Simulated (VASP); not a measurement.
Output of a VASP run:

**OUTCAR**
```
 ion  position               nearest neighbor table
   1  0.250  0.250  0.250-   3 2.66   3 2.66   3 2.66   3 2.66
   2  0.750  0.750  0.750-   3 2.66   3 2.66   3 2.66   3 2.66
   3  0.000  0.000  0.000-   2 2.66   2 2.66   2 2.66   1 2.66   1 2.66   1 2.66   2 2.66   1 2.66
  LATTYP: Found a face centered cubic cell.
 ALAT       =     6.1481648960
 Subroutine PRICEL returns:
 Original cell was already a primitive cell.
 Subroutine GETGRP returns: Found 48 space group operations
The static configuration has the point symmetry O_h .
The dynamic configuration has the point symmetry O_h .
 Subroutine INISYM returns: Found 48 space group operations
 Subroutine IBZKPT returns following result:
 Found     16 irreducible k-points:

 Following reciprocal coordinates:
            Coordinates               Weight
  0.000000  0.000000  0.000000      1.000000
  0.166667  0.000000  0.000000      8.000000
  0.333333  0.000000  0.000000      8.000000
  0.500000  0.000000  0.000000      4.000000
  0.166667  0.166667  0.000000      6.000000
  0.333333  0.166667  0.000000     24.000000
  0.500000  0.166667  0.000000     24.000000
 -0.333333  0.166667  0.000000     24.000000
 -0.166667  0.166667  0.000000     12.000000
  0.333333  0.333333  0.000000      6.000000
  0.500000  0.333333  0.000000     24.000000
 -0.333333  0.333333  0.000000     12.000000
  0.500000  0.500000  0.000000      3.000000
  0.500000  0.333333  0.166667     24.000000
 -0.333333  0.333333  0.166667     24.000000
 -0.333333  0.500000  0.166667     12.000000
   k-points           NKPTS =     16   k-points in BZ     NKDIM =     16   number of bands    NBANDS=     14
   number of dos      NEDOS =    301   number of ions     NIONS =      3
   total plane-waves  NPLWV =  32768
   dimension x,y,z NGX =    32 NGY =   32 NGZ =   32
   dimension x,y,z NGXF=    64 NGYF=   64 NGZF=   64
   ions per type =               2   1
   PREC   = accura    normal or accurate (medium, high low for compatibility)
   ISTART =      0    job   : 0-new  1-cont  2-samecut
   ICHARG =      2    charge: 1-file 2-atom 10-const
   ISPIN  =      1    spin polarized calculation?
   LNONCOLLINEAR =      F non collinear calculations
   LSORBIT =      F    spin-orbit coupling
   INIWAV =      1    electr: 0-lowe 1-rand  2-diag
   ENCUT  =  500.0 eV  36.75 Ry    6.06 a.u.   7.93  7.93  7.93*2*pi/ulx,y,z
   NELM   =    100;   NELMIN=  2; NELMDL= -5     # of ELM steps
   EDIFF  = 0.1E-05   stopping-criterion for ELM
   LREAL  =      F    real-space projection
   NLSPLINE    = F    spline interpolate recip. space projectors
   LMAXMIX     =    2 max onsite mixed and CHGCAR
   VOSKOWN=      0    Vosko Wilk Nusair interpolation
   EDIFFG = -.2E-01   stopping-criterion for IOM
   NSW    =     40    number of steps for IOM
   NBLOCK =      1;   KBLOCK =     40    inner block; outer block
   IBRION =      2    ionic relax: 0-MD 1-quasi-New 2-CG
   NFREE  =      1    steps in history (QN), initial steepest desc. (CG)
   ISIF   =      3    stress and relaxation
   ISYM   =      2    0-nonsym 1-usesym 2-fastsym
   TEIN   =    0.0    initial temperature
   TEBEG  =    0.0;   TEEND  =   0.0 temperature during run
   SMASS  =  -3.00    Nose mass-parameter (am)
   PSTRESS=  100.0 pullay stress
   NELECT =      20.0000    total number of electrons
   EFERMI =   0.00;   METHOD = LEGACY
   ISMEAR =     0;   SIGMA  =   0.05  broadening in eV -4-tet -1-fermi 0-gaus
   IALGO  =     38    algorithm
   LDIAG  =      T    sub-space diagonalisation (order eigenvalues)
   IMIX   =      4    mixing-type and parameters
     AMIX     =   0.40;   BMIX     =  1.00
     AMIX_MAG =   1.60;   BMIX_MAG =  1.00
     AMIN     =   0.10
   GGA     = CA    functional components
   VOSKOWN =     0    Vosko Wilk Nusair interpolation
   LHFCALC =     F    Hartree Fock is set to
   LHFONE  =     F    Hartree Fock one center treatment
   AEXX    =    0.0000 exact exchange contribution
   IVDW    =     0    specifies the selected vdW correction
   LEPSILON=     F    determine dielectric tensor
...
```

File OSZICAR:
```
       N       E                     dE             d eps       ncg     rms          rms(c)
DAV:   1     0.147576987963E+03    0.14758E+03   -0.10691E+04   448   0.154E+03
DAV:   2    -0.119200050676E+01   -0.14877E+03   -0.14539E+03   484   0.376E+02
DAV:   3    -0.114792503419E+02   -0.10287E+02   -0.10259E+02   568   0.955E+01
DAV:   4    -0.116523608783E+02   -0.17311E+00   -0.17304E+00   544   0.131E+01
DAV:   5    -0.116556076624E+02   -0.32468E-02   -0.32467E-02   586   0.183E+00    0.390E+00
DAV:   6    -0.108989206562E+02    0.75669E+00   -0.16184E+00   574   0.760E+00    0.331E+00
DAV:   7    -0.108229386025E+02    0.75982E-01   -0.21658E-01   472   0.256E+00    0.194E+00
DAV:   8    -0.108140474176E+02    0.88912E-02   -0.10264E-02   502   0.117E+00    0.309E-01
DAV:   9    -0.108142844494E+02   -0.23703E-03   -0.30675E-03   574   0.573E-01    0.915E-02
DAV:  10    -0.108141767759E+02    0.10767E-03   -0.82741E-04   504   0.209E-01    0.355E-02
DAV:  11    -0.108141779228E+02   -0.11469E-05   -0.35725E-05   508   0.762E-02    0.252E-02
DAV:  12    -0.108141777639E+02    0.15883E-06   -0.27454E-06   526   0.139E-02
   1 F= -.71878593E+01 E0= -.71878593E+01  d E =-.718786E+01
       N       E                     dE             d eps       ncg     rms          rms(c)
DAV:   1    -0.114132350809E+02   -0.59906E+00   -0.20166E+01   550   0.766E+01    0.655E+00
DAV:   2    -0.107696558304E+02    0.64358E+00   -0.99367E-01   538   0.128E+01    0.295E+00
DAV:   3    -0.105937296339E+02    0.17593E+00   -0.29011E-01   538   0.757E+00    0.154E+00
DAV:   4    -0.105790765546E+02    0.14653E-01   -0.13658E-02   454   0.130E+00    0.808E-01
DAV:   5    -0.105742006500E+02    0.48759E-02   -0.54431E-04   638   0.410E-01    0.236E-01
DAV:   6    -0.105741258662E+02    0.74784E-04   -0.10926E-04   532   0.180E-01    0.100E-01
DAV:   7    -0.105741162094E+02    0.96569E-05   -0.31326E-05   460   0.577E-02    0.935E-03
DAV:   8    -0.105741160134E+02    0.19594E-06   -0.88151E-07   242   0.168E-02
   2 F= -.72623765E+01 E0= -.72623765E+01  d E =-.745172E-01
       N       E                     dE             d eps       ncg     rms          rms(c)
DAV:   1    -0.106224608340E+02   -0.48345E-01   -0.29595E-01   550   0.101E+01    0.723E-01
DAV:   2    -0.106137593717E+02    0.87015E-02   -0.12817E-02   532   0.148E+00    0.338E-01
DAV:   3    -0.106113345140E+02    0.24249E-02   -0.37704E-03   538   0.899E-01    0.149E-01
DAV:   4    -0.106111173287E+02    0.21719E-03   -0.16332E-04   454   0.136E-01    0.733E-02
DAV:   5    -0.106110685640E+02    0.48765E-04   -0.58053E-06   602   0.401E-02    0.229E-02
DAV:   6    -0.106110678339E+02    0.73004E-06   -0.78315E-07   224   0.158E-02
   3 F= -.72637648E+01 E0= -.72637648E+01  d E =-.759056E-01
```

### OUTCAR
```
------------------------ aborting loop because EDIFF is reached ----------------------------------------
  FORCE on cell =-STRESS in cart. coord.  units (eV):
  Direction    XX          YY          ZZ          XY          YZ          ZX
  --------------------------------------------------------------------------------------
  Total        3.3282152      3.3282152      3.3282152     -0.0000000      0.0000000      0.0000000
  in kB       99.4297553     99.4297553     99.4297553     -0.0000000      0.0000000      0.0000000
  external PRESSURE =      -0.5702447 kB  Pullay stress =     100.0000000 kB
  volume of cell :       53.63
      direct lattice vectors                 reciprocal lattice vectors
     0.000000000  2.993127412  2.993127412    -0.167049354  0.167049354  0.167049354
     2.993127412  0.000000000  2.993127412     0.167049354 -0.167049354  0.167049354
     2.993127412  2.993127412 -0.000000000     0.167049354  0.167049354 -0.167049354
 POSITION                                       TOTAL-FORCE (eV/Angst)
 -----------------------------------------------------------------------------------
      1.49656      1.49656      1.49656         0.000000      0.000000      0.000000
      4.48969      4.48969      4.48969        -0.000000     -0.000000     -0.000000
      0.00000      0.00000      0.00000         0.000000      0.000000     -0.000000
 -----------------------------------------------------------------------------------
    total drift:                               -0.000000     -0.000000      0.000000
  FREE ENERGIE OF THE ION-ELECTRON SYSTEM (eV)
  ---------------------------------------------------
  free  energy   TOTEN  =       -10.6110678339 eV

  energy  without entropy=      -10.6110678339  energy(sigma->0) =      -10.61106783
  enthalpy is  TOTEN    =        -7.2637648369 eV   P V=        3.3473029971

 reached required accuracy - stopping structural energy minimisation
```
(Selected blocks of OUTCAR.)

File POSCAR:
```
Na2S
1
    0.0000000000     3.0740824480     3.0740824480
    3.0740824480     0.0000000000     3.0740824480
    3.0740824480     3.0740824480     0.0000000000
Na S
2 1
Direct
  0.2500000000   0.2500000000   0.2500000000
  0.7500000000   0.7500000000   0.7500000000
  0.0000000000   0.0000000000   0.0000000000
```

### Question
Reconstruct the remaining input files.

### Answer
Several could match; the one computed here: the input of the run itself, LDA (Ceperley-Alder, Perdew-Zunger), plane waves, VASP's LDA PAW potentials (set 64).

File KPOINTS:
```
Automatic
0
gamma
 6 6 6
```

**INCAR**
```
! general
SYSTEM  = Na2S
PREC    = Accurate
ENCUT   = 500
LREAL   = F
LASPH   = T   ! aspherical one-centre terms

! electronic loop
EDIFF   = 1E-6   ! SCF stop (eV)
NELM    = 100   ! most electronic steps
ALGO    = Normal   ! blocked Davidson

! smearing
ISMEAR  = 0   ! Gaussian
SIGMA   = 0.05   ! width (eV)

! ions
IBRION  = 2   ! conjugate gradients
NSW     = 40   ! most ionic steps
ISIF    = 3   ! ions, shape and volume
EDIFFG  = -0.02   ! ionic stop
PSTRESS = 100

! output
LWAVE   = F
LCHARG  = F
```

POTCAR, in this order: Na_pv S (LDA.64 set). Program: vasp_std.

Energy and stress use the plane-wave basis of the starting cell.

The compound is Na2S in the antifluorite structure. This run relaxes it under an external pressure of 10 GPa. Symmetry was kept, so distortions that lower it aren't found.
